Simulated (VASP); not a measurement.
Calculation: PBE GGA, VASP's PBE PAW potentials (set 64) (plane waves; VASP).

VASP input:

File KPOINTS:
```
K-points
0
G
  14 14 14
```

POSCAR:
```
Ag
1
    0.0000000000     2.0859000000     2.0859000000
    2.0859000000     0.0000000000     2.0859000000
    2.0859000000     2.0859000000     0.0000000000
Ag
1
Direct
  0.0000000000   0.0000000000   0.0000000000
```

### INCAR
```
! general
SYSTEM   =  Ag
PREC     =  Accurate
ENCUT    =  400
LREAL    =  .FALSE.   ! projection in real space or not
LASPH    =  .TRUE.

! electronic loop
EDIFF    =  1E-6   ! SCF stop (eV)
NELM     =  100   ! most electronic steps
ALGO     =  Normal
LMAXMIX  =  4

! smearing
ISMEAR   =  1
SIGMA    =  0.1   ! width (eV)

! functional
GGA      =  PE   ! PBE

! ions
ISIF     =  2   ! forces and stress, cell fixed

! output
LWAVE    =  .FALSE.
LCHARG   =  .FALSE.
```

POTCAR, in this order: Ag (PBE.64 set). Program: vasp_std.

Output of the run:

**OUTCAR**
```
 ion  position               nearest neighbor table
   1  0.000  0.000  0.000-
  LATTYP: Found a face centered cubic cell.
 ALAT       =     4.1718000000
 Subroutine PRICEL returns:
 Original cell was already a primitive cell.
 Subroutine GETGRP returns: Found 48 space group operations
The static configuration has the point symmetry O_h .
The dynamic configuration has the point symmetry O_h .
 Subroutine INISYM returns: Found 48 space group operations
 Subroutine IBZKPT returns following result:
 Found    104 irreducible k-points:

 Following reciprocal coordinates:
            Coordinates               Weight
  0.000000  0.000000  0.000000      1.000000
  0.071429  0.000000  0.000000      8.000000
  0.142857  0.000000  0.000000      8.000000
  0.214286  0.000000  0.000000      8.000000
  0.285714  0.000000  0.000000      8.000000
  0.357143  0.000000  0.000000      8.000000
  0.428571  0.000000  0.000000      8.000000
  0.500000  0.000000  0.000000      4.000000
  0.071429  0.071429  0.000000      6.000000
  0.142857  0.071429  0.000000     24.000000
  0.214286  0.071429  0.000000     24.000000
  0.285714  0.071429  0.000000     24.000000
  0.357143  0.071429  0.000000     24.000000
  0.428571  0.071429  0.000000     24.000000
  0.500000  0.071429  0.000000     24.000000
 -0.428571  0.071429  0.000000     24.000000
 -0.357143  0.071429  0.000000     24.000000
 -0.285714  0.071429  0.000000     24.000000
 -0.214286  0.071429  0.000000     24.000000
 -0.142857  0.071429  0.000000     24.000000
 -0.071429  0.071429  0.000000     12.000000
  0.142857  0.142857  0.000000      6.000000
  0.214286  0.142857  0.000000     24.000000
  0.285714  0.142857  0.000000     24.000000
  0.357143  0.142857  0.000000     24.000000
  0.428571  0.142857  0.000000     24.000000
  0.500000  0.142857  0.000000     24.000000
 -0.428571  0.142857  0.000000     24.000000
 -0.357143  0.142857  0.000000     24.000000
 -0.285714  0.142857  0.000000     24.000000
 -0.214286  0.142857  0.000000     24.000000
 -0.142857  0.142857  0.000000     12.000000
  0.214286  0.214286  0.000000      6.000000
  0.285714  0.214286  0.000000     24.000000
  0.357143  0.214286  0.000000     24.000000
  0.428571  0.214286  0.000000     24.000000
  0.500000  0.214286  0.000000     24.000000
 -0.428571  0.214286  0.000000     24.000000
 -0.357143  0.214286  0.000000     24.000000
 -0.285714  0.214286  0.000000     24.000000
   k-points           NKPTS =    104   k-points in BZ     NKDIM =    104   number of bands    NBANDS=      9
   number of dos      NEDOS =    301   number of ions     NIONS =      1
   total plane-waves  NPLWV =   8000
   dimension x,y,z NGX =    20 NGY =   20 NGZ =   20
   dimension x,y,z NGXF=    40 NGYF=   40 NGZF=   40
   ions per type =               1
   PREC   = accura    normal or accurate (medium, high low for compatibility)
   ISTART =      0    job   : 0-new  1-cont  2-samecut
   ICHARG =      2    charge: 1-file 2-atom 10-const
   ISPIN  =      1    spin polarized calculation?
   LNONCOLLINEAR =      F non collinear calculations
   LSORBIT =      F    spin-orbit coupling
   INIWAV =      1    electr: 0-lowe 1-rand  2-diag
   ENCUT  =  400.0 eV  29.40 Ry    5.42 a.u.   4.81  4.81  4.81*2*pi/ulx,y,z
   NELM   =    100;   NELMIN=  2; NELMDL= -5     # of ELM steps
   EDIFF  = 0.1E-05   stopping-criterion for ELM
   LREAL  =      F    real-space projection
   NLSPLINE    = F    spline interpolate recip. space projectors
   LMAXMIX     =    4 max onsite mixed and CHGCAR
   VOSKOWN=      0    Vosko Wilk Nusair interpolation
...
```

**OSZICAR**
```
       N       E                     dE             d eps       ncg     rms          rms(c)
DAV:   1     0.337832544643E+02    0.33783E+02   -0.50113E+03  2104   0.878E+02
DAV:   2    -0.268478953656E+01   -0.36468E+02   -0.33729E+02  1924   0.173E+02
DAV:   3    -0.295146142572E+01   -0.26667E+00   -0.26664E+00  2206   0.181E+01
DAV:   4    -0.295200702344E+01   -0.54560E-03   -0.54559E-03  2082   0.793E-01
DAV:   5    -0.295201089549E+01   -0.38720E-05   -0.38711E-05  2150   0.590E-02    0.444E+00
DAV:   6    -0.272389315161E+01    0.22812E+00   -0.11336E+00  1910   0.114E+01    0.298E+00
DAV:   7    -0.271796787006E+01    0.59253E-02   -0.63650E-03  2002   0.866E-01    0.171E+00
DAV:   8    -0.271560332778E+01    0.23645E-02   -0.68246E-04  1947   0.268E-01    0.577E-02
DAV:   9    -0.271561349198E+01   -0.10164E-04   -0.73426E-06  2201   0.253E-02    0.133E-02
DAV:  10    -0.271561978101E+01   -0.62890E-05   -0.37808E-06  2037   0.242E-02    0.399E-03
DAV:  11    -0.271561956670E+01    0.21432E-06   -0.71346E-08   961   0.288E-03
   1 F= -.27156196E+01 E0= -.27154005E+01  d E =-.657174E-03
```

OUTCAR:
```
------------------------ aborting loop because EDIFF is reached ----------------------------------------
  FORCE on cell =-STRESS in cart. coord.  units (eV):
  Direction    XX          YY          ZZ          XY          YZ          ZX
  --------------------------------------------------------------------------------------
  Total       -0.2117984     -0.2117984     -0.2117984     -0.0000000     -0.0000000     -0.0000000
  in kB      -18.6948868    -18.6948868    -18.6948868     -0.0000000     -0.0000000     -0.0000000
  external PRESSURE =     -18.6948868 kB  Pullay stress =       0.0000000 kB
  volume of cell :       18.15
      direct lattice vectors                 reciprocal lattice vectors
     0.000000000  2.085900000  2.085900000    -0.239704684  0.239704684  0.239704684
     2.085900000  0.000000000  2.085900000     0.239704684 -0.239704684  0.239704684
     2.085900000  2.085900000  0.000000000     0.239704684  0.239704684 -0.239704684
 POSITION                                       TOTAL-FORCE (eV/Angst)
 -----------------------------------------------------------------------------------
      0.00000      0.00000      0.00000         0.000000     -0.000000      0.000000
 -----------------------------------------------------------------------------------
    total drift:                               -0.000000     -0.000000     -0.000000
  FREE ENERGIE OF THE ION-ELECTRON SYSTEM (eV)
  ---------------------------------------------------
  free  energy   TOTEN  =        -2.7156195667 eV

  energy  without entropy=       -2.7149623932  energy(sigma->0) =       -2.71540051
```
(Selected blocks of OUTCAR.)

**OUTCAR**
```
 val. band max:        7.3603429711   @ k =   0.5000   0.0000   0.0000

 cond. band min:       7.5588229856   @ k =   0.5000   0.2143   0.0714


 Fermi energy:         7.5486162939

 k-point     1 :       0.0000    0.0000    0.0000
  band No.  band energies     occupation
      1       0.2712      2.00000
      2       3.0024      2.00000
      3       3.0024      2.00000
      4       3.0024      2.00000
      5       3.9270      2.00000
      6       3.9270      2.00000
      7      23.4669      0.00000
      8      26.6743      0.00000
      9      26.6743      0.00000

 k-point     2 :       0.0714    0.0000    0.0000
  band No.  band energies     occupation
      1       0.4224      2.00000
      2       2.9710      2.00000
      3       3.0418      2.00000
      4       3.0418      2.00000
      5       3.9128      2.00000
      6       3.9128      2.00000
      7      23.4380      0.00000
      8      25.4227      0.00000
      9      26.7041      0.00000

 k-point     3 :       0.1429    0.0000    0.0000
  band No.  band energies     occupation
      1       0.8459      2.00000
      2       2.9179      2.00000
      3       3.1326      2.00000
      4       3.1326      2.00000
      5       3.8974      2.00000
      6       3.8974      2.00000
      7      22.2111      0.00000
      8      24.3132      0.00000
      9      26.7380      0.00000

 k-point     4 :       0.2143    0.0000    0.0000
  band No.  band energies     occupation
      1       1.3861      2.00000
      2       3.0238      2.00000
      3       3.1906      2.00000
      4       3.1906      2.00000
      5       3.9611      2.00000
      6       3.9611      2.00000
      7      19.6242      0.00000
      8      24.1403      0.00000
      9      26.6174      0.00000

 k-point     5 :       0.2857    0.0000    0.0000
  band No.  band energies     occupation
      1       1.6710      2.00000
      2       3.1562      2.00000
      3       3.1562      2.00000
...
```

The compound is Ag in the fcc structure. The cell was not relaxed at this level. Silver is a metal: the printed valence band maximum and conduction band minimum are only the levels on this k-mesh next to the Fermi energy, and the space between them is no band gap.
